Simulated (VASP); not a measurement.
Method: modified Becke-Johnson potential (mBJ), VASP's PBE PAW potentials (set 64) (plane waves; VASP 6.6.1).

VASP ran on this input.

**INCAR**
```
SYSTEM  =  Ga5In3P8
EDIFF  =  1E-6   # SCF stop (eV)
LASPH  =  .TRUE.   # aspherical one-centre terms
ISIF  =  0
NELM  =  200
ENCUT  =  400   # plane-wave cut-off (eV)
LREAL  =  Auto   # projection in real space or not
PREC  =  Accurate
LCHARG  =  .FALSE.
ALGO  =  Normal
METAGGA  =  MBJ
LWAVE  =  .FALSE.
ISMEAR  =  0
LMIXTAU  =  .TRUE.
LMAXMIX  =  4
SIGMA  =  0.05
```

**KPOINTS**
```
K-points
0
Gamma
 4 4 4
0 0 0
```

### POSCAR
```
Ga5In3P8
1
   -0.0044259925     5.6800333756     5.6800333756
    5.6756073831     0.0000000000     5.6756073831
    5.6756073831     5.6756073831     0.0000000000
In P Ga
3 8 5
Direct
  0.9991401574   0.0010240064   0.9999179181
  0.9991401574   0.4999179181   0.9999179181
  0.9991401574   0.4999179181   0.5010240064
  0.1352873762   0.1145521976   0.1356082287
  0.1352873762   0.1145521976   0.6145521976
  0.1416540532   0.6194486489   0.1194486489
  0.1352873762   0.6356082287   0.6145521976
  0.6103260665   0.1300657254   0.1298041041
  0.6250683145   0.1249772285   0.6249772285
  0.6103260665   0.6298041041   0.1298041041
  0.6103260665   0.6298041041   0.6300657254
  0.0012238697   0.9995920434   0.4995920434
  0.4993567631   0.9998480987   0.0009470394
  0.4993567631   0.9998480987   0.4998480987
  0.4997226732   0.5000924423   0.0000924423
  0.4993567631   0.5009470394   0.4998480987
```

POTCAR, in this order: In_d P Ga_d (PBE.64 set). Program: vasp_std. Read from the step before: WAVECAR.

The run wrote:

### OUTCAR
```
 ion  position               nearest neighbor table
   1  0.999  0.001  1.000-   6 2.50   5 2.53   4 2.53   8 2.55   2 4.00   3 4.00   3 4.02   2 4.02
  LATTYP: Found a trigonal (rhomboedric) cell.
 ALAT       =     8.0327814538
 COS(alpha) =     0.5007790674
 Subroutine PRICEL returns:
 Original cell was already a primitive cell.
 Subroutine GETGRP returns: Found  6 space group operations
The static configuration has the point symmetry C_1h.
 The point group associated with its full space group is C_3v.
The dynamic configuration has the point symmetry C_1h.
 Subroutine INISYM returns: Found  6 space group operations
 Subroutine IBZKPT returns following result:
 Found     13 irreducible k-points:

 Following reciprocal coordinates:
            Coordinates               Weight
  0.000000  0.000000  0.000000      1.000000
  0.250000  0.000000  0.000000      2.000000
  0.500000  0.000000  0.000000      1.000000
  0.000000  0.250000  0.000000      6.000000
  0.250000  0.250000  0.000000      6.000000
  0.500000  0.250000  0.000000      6.000000
 -0.250000  0.250000  0.000000      6.000000
  0.000000  0.500000  0.000000      3.000000
  0.250000  0.500000  0.000000      6.000000
  0.500000  0.500000  0.000000      3.000000
 -0.000000  0.500000  0.250000     12.000000
  0.250000  0.500000  0.250000      6.000000
 -0.250000  0.500000  0.250000      6.000000
   k-points           NKPTS =     13   k-points in BZ     NKDIM =     13   number of bands    NBANDS=     86
   number of dos      NEDOS =    301   number of ions     NIONS =     16
   total plane-waves  NPLWV = 157464
   dimension x,y,z NGX =    54 NGY =   54 NGZ =   54
   dimension x,y,z NGXF=   108 NGYF=  108 NGZF=  108
   ions per type =               3   8   5
   PREC   = accura    normal or accurate (medium, high low for compatibility)
   ISTART =      1    job   : 0-new  1-cont  2-samecut
   ICHARG =      0    charge: 1-file 2-atom 10-const
   ISPIN  =      1    spin polarized calculation?
   LNONCOLLINEAR =      F non collinear calculations
   LSORBIT =      F    spin-orbit coupling
   INIWAV =      1    electr: 0-lowe 1-rand  2-diag
   ENCUT  =  400.0 eV  29.40 Ry    5.42 a.u.  13.10 13.09 13.09*2*pi/ulx,y,z
   NELM   =    200;   NELMIN=  2; NELMDL=  0     # of ELM steps
   EDIFF  = 0.1E-05   stopping-criterion for ELM
   LREAL  =      T    real-space projection
   NLSPLINE    = F    spline interpolate recip. space projectors
   LMAXMIX     =    4 max onsite mixed and CHGCAR
   VOSKOWN=      0    Vosko Wilk Nusair interpolation
   EDIFFG = 0.1E-04   stopping-criterion for IOM
   NSW    =      0    number of steps for IOM
   NBLOCK =      1;   KBLOCK =      1    inner block; outer block
   IBRION =     -1    ionic relax: 0-MD 1-quasi-New 2-CG
   NFREE  =      0    steps in history (QN), initial steepest desc. (CG)
   ISIF   =      0    stress and relaxation
   ISYM   =      2    0-nonsym 1-usesym 2-fastsym
   TEIN   =    0.0    initial temperature
   TEBEG  =    0.0;   TEEND  =   0.0 temperature during run
   SMASS  =  -3.00    Nose mass-parameter (am)
   PSTRESS=    0.0 pullay stress
   NELECT =     144.0000    total number of electrons
   EFERMI =   0.00;   METHOD = LEGACY
   ISMEAR =     0;   SIGMA  =   0.05  broadening in eV -4-tet -1-fermi 0-gaus
   IALGO  =     38    algorithm
   LDIAG  =      T    sub-space diagonalisation (order eigenvalues)
   IMIX   =      4    mixing-type and parameters
     AMIX     =   0.40;   BMIX     =  1.00
     AMIX_MAG =   1.60;   BMIX_MAG =  1.00
     AMIN     =   0.10
   METAGGA = MBJ    functional components
   VOSKOWN =     0    Vosko Wilk Nusair interpolation
   LHFCALC =     F    Hartree Fock is set to
   LHFONE  =     F    Hartree Fock one center treatment
   AEXX    =    0.0000 exact exchange contribution
...
```

### OSZICAR
```
       N       E                     dE             d eps       ncg     rms          rms(c)
DAV:   1     0.157706632334E+04    0.15771E+04   -0.12177E+01  3026   0.243E+01    0.415E+00
DAV:   2     0.157575824857E+04   -0.13081E+01   -0.13600E+01  2236   0.158E+01    0.854E+00
DAV:   3     0.157650474520E+04    0.74650E+00   -0.91318E-01  2784   0.462E+00    0.784E+00
DAV:   4     0.157711850765E+04    0.61376E+00   -0.89412E-02  2576   0.123E+00    0.745E+00
DAV:   5     0.157980040137E+04    0.26819E+01   -0.23320E-01  2496   0.179E+00    0.410E+00
DAV:   6     0.158350952856E+04    0.37091E+01   -0.13271E+00  2248   0.360E+00    0.200E+00
DAV:   7     0.158371073974E+04    0.20121E+00   -0.13312E-01  2708   0.133E+00    0.200E+00
DAV:   8     0.158371486342E+04    0.41237E-02   -0.48721E-03  3218   0.277E-01    0.203E+00
DAV:   9     0.158376649606E+04    0.51633E-01   -0.11226E-03  3190   0.308E-01    0.178E+00
DAV:  10     0.158365333988E+04   -0.11316E+00   -0.26026E-02  3084   0.666E-01    0.734E-01
DAV:  11     0.158359279501E+04   -0.60545E-01   -0.22288E-02  3114   0.440E-01    0.319E-01
DAV:  12     0.158371827750E+04    0.12548E+00   -0.38325E-03  2478   0.327E-01    0.294E-01
DAV:  13     0.158385821055E+04    0.13993E+00   -0.14174E-03  2370   0.165E-01    0.396E-01
DAV:  14     0.158398833827E+04    0.13013E+00   -0.37530E-03  2794   0.320E-01    0.264E-01
DAV:  15     0.158398857777E+04    0.23951E-03   -0.54291E-04  2864   0.147E-01    0.219E-01
DAV:  16     0.158395056692E+04   -0.38011E-01   -0.14661E-04  2350   0.685E-02    0.148E-01
DAV:  17     0.158392834078E+04   -0.22226E-01   -0.13929E-04  2412   0.802E-02    0.102E-01
DAV:  18     0.158390945055E+04   -0.18890E-01   -0.14153E-04  2502   0.516E-02    0.643E-02
DAV:  19     0.158390063591E+04   -0.88146E-02   -0.47033E-05  2634   0.442E-02    0.406E-02
DAV:  20     0.158390332264E+04    0.26867E-02   -0.42191E-06  2022   0.158E-02    0.403E-02
DAV:  21     0.158390191264E+04   -0.14100E-02   -0.19326E-06  1808   0.104E-02    0.305E-02
DAV:  22     0.158390289931E+04    0.98666E-03   -0.32846E-06  1842   0.107E-02    0.246E-02
DAV:  23     0.158389937829E+04   -0.35210E-02   -0.12617E-06  1438   0.865E-03    0.153E-02
DAV:  24     0.158389619218E+04   -0.31861E-02   -0.94865E-07  1316   0.473E-03    0.937E-03
DAV:  25     0.158389326791E+04   -0.29243E-02   -0.63468E-07  1328   0.451E-03    0.546E-03
DAV:  26     0.158389062389E+04   -0.26440E-02   -0.82285E-07  1328   0.545E-03    0.374E-03
DAV:  27     0.158389152270E+04    0.89881E-03   -0.27208E-07  1328   0.351E-03    0.213E-03
DAV:  28     0.158389167081E+04    0.14811E-03   -0.11029E-07  1334   0.177E-03    0.185E-03
DAV:  29     0.158389150933E+04   -0.16148E-03   -0.45586E-08  1322   0.138E-03    0.188E-03
DAV:  30     0.158389156276E+04    0.53432E-04   -0.24096E-08  1316   0.839E-04    0.191E-03
DAV:  31     0.158389123108E+04   -0.33168E-03   -0.37624E-08  1316   0.139E-03    0.158E-03
DAV:  32     0.158389112303E+04   -0.10805E-03   -0.36276E-08  1298   0.843E-04    0.170E-03
DAV:  33     0.158389139750E+04    0.27448E-03   -0.16259E-08  1292   0.853E-04    0.144E-03
DAV:  34     0.158389145914E+04    0.61634E-04   -0.73699E-09  1292   0.396E-04    0.150E-03
DAV:  35     0.158389150519E+04    0.46056E-04   -0.44244E-09  1280   0.396E-04    0.149E-03
DAV:  36     0.158389153231E+04    0.27114E-04   -0.35853E-09  1274   0.278E-04    0.170E-03
DAV:  37     0.158389170497E+04    0.17267E-03   -0.26132E-09  1274   0.441E-04    0.129E-03
DAV:  38     0.158389166063E+04   -0.44348E-04   -0.20990E-09  1256   0.209E-04    0.110E-03
DAV:  39     0.158389165908E+04   -0.15438E-05   -0.12527E-09  1244   0.203E-04    0.114E-03
DAV:  40     0.158389166007E+04    0.98998E-06   -0.87974E-10  1244   0.135E-04
   1 F= 0.15838917E+04 E0= 0.15838917E+04  d E =-.167532E-13
```

**OUTCAR**
```
------------------------ aborting loop because EDIFF is reached ----------------------------------------
  volume of cell :      366.08
      direct lattice vectors                 reciprocal lattice vectors
    -0.004425992  5.680033376  5.680033376    -0.087993369  0.087993369  0.087993369
     5.675607383  0.000000000  5.675607383     0.088061988 -0.088061988  0.088130608
     5.675607383  5.675607383  0.000000000     0.088061988  0.088130608 -0.088061988
 POSITION                                       TOTAL-FORCE (eV/Angst)
 -----------------------------------------------------------------------------------
      5.67653     11.35029      5.68096        -0.248020      0.248020      0.038320
      8.50806     11.35029      8.51249        -0.038320      0.248020      0.248020
      5.67653      8.51876      8.51249        -0.248020      0.038320      0.248020
      1.41921      1.53810      1.41859        -0.043525     -0.007705      0.043525
      4.13751      4.25639      1.41859         0.007705      0.043525      0.043525
      4.19306      1.48254      4.32035        -0.041767      0.041767      0.041767
      7.09482      4.25639      4.37590        -0.043525      0.043525     -0.007705
      1.47222      4.20339      4.20487        -0.088094      0.088094      0.066438
      4.25368      7.09753      4.25973        -0.028010      0.028010      0.028010
      4.30854      4.20339      7.04119        -0.066438      0.088094      0.088094
      7.14783      7.04268      7.04119        -0.088094      0.066438      0.088094
      8.50877      2.84244      5.68024        -0.710992      0.710992      0.710992
      5.67791      2.84174      8.51111         0.542054      0.051713     -0.542054
      8.50948      5.67330      8.51111        -0.051713     -0.542054     -0.542054
      2.83664      2.83897      5.67677         0.604705     -0.604705     -0.604705
      5.67791      5.67330      5.67954         0.542054     -0.542054      0.051713
 -----------------------------------------------------------------------------------
    total drift:                                0.682499     -0.679826     -0.679826
  FREE ENERGIE OF THE ION-ELECTRON SYSTEM (eV)
  ---------------------------------------------------
  free  energy   TOTEN  =      1583.8916600733 eV

  energy  without entropy=     1583.8916600733  energy(sigma->0) =     1583.89166007

     CMBJ =    1.0000

     CMBJA=   -0.0120

     CMBJB=    1.0230

     CMBJE=    0.5000

    CMBJ =    1.2176
```
(Selected blocks of OUTCAR.)

File OUTCAR:
```
 val. band max:        4.4928298614   @ k =   0.0000   0.0000   0.0000

 cond. band min:       6.2052773437   @ k =   0.0000   0.0000   0.0000


 Fermi energy:         4.7411064141

 k-point     1 :       0.0000    0.0000    0.0000
  band No.  band energies     occupation
      1     -10.3541      2.00000
      2     -10.3540      2.00000
      3     -10.3448      2.00000
      4     -10.3398      2.00000
      5     -10.3209      2.00000
      6     -10.3208      2.00000
      7     -10.2914      2.00000
      8     -10.2744      2.00000
      9     -10.2742      2.00000
     10     -10.2696      2.00000
     11     -10.2579      2.00000
     12     -10.2577      2.00000
     13     -10.2347      2.00000
     14     -10.2345      2.00000
     15     -10.2327      2.00000
     16     -10.1989      2.00000
     17     -10.1878      2.00000
     18     -10.1878      2.00000
     19     -10.1841      2.00000
     20     -10.1840      2.00000
     21     -10.1717      2.00000
     22     -10.1372      2.00000
     23     -10.1372      2.00000
     24     -10.1364      2.00000
     25     -10.1364      2.00000
     26     -10.0465      2.00000
     27      -9.9765      2.00000
     28      -9.9765      2.00000
     29      -9.9452      2.00000
     30      -9.8951      2.00000
     31      -9.8949      2.00000
     32      -9.8771      2.00000
     33      -9.8771      2.00000
     34      -9.8544      2.00000
     35      -9.7830      2.00000
     36      -9.7464      2.00000
     37      -9.7464      2.00000
     38      -9.7443      2.00000
     39      -9.7443      2.00000
     40      -9.7091      2.00000
     41      -7.2260      2.00000
     42      -5.5175      2.00000
     43      -5.4808      2.00000
     44      -5.4806      2.00000
     45      -5.4480      2.00000
     46      -4.7510      2.00000
     47      -4.7509      2.00000
     48      -4.7202      2.00000
     49      -1.6940      2.00000
     50      -1.5464      2.00000
     51      -1.5464      2.00000
...
```

mBJ is a potential without an energy functional, so only the levels count. Unless said otherwise, spin-orbit coupling is left out, though it shifts the bands of the heavy elements here.

The cell's shape comes from a PBE relaxation.
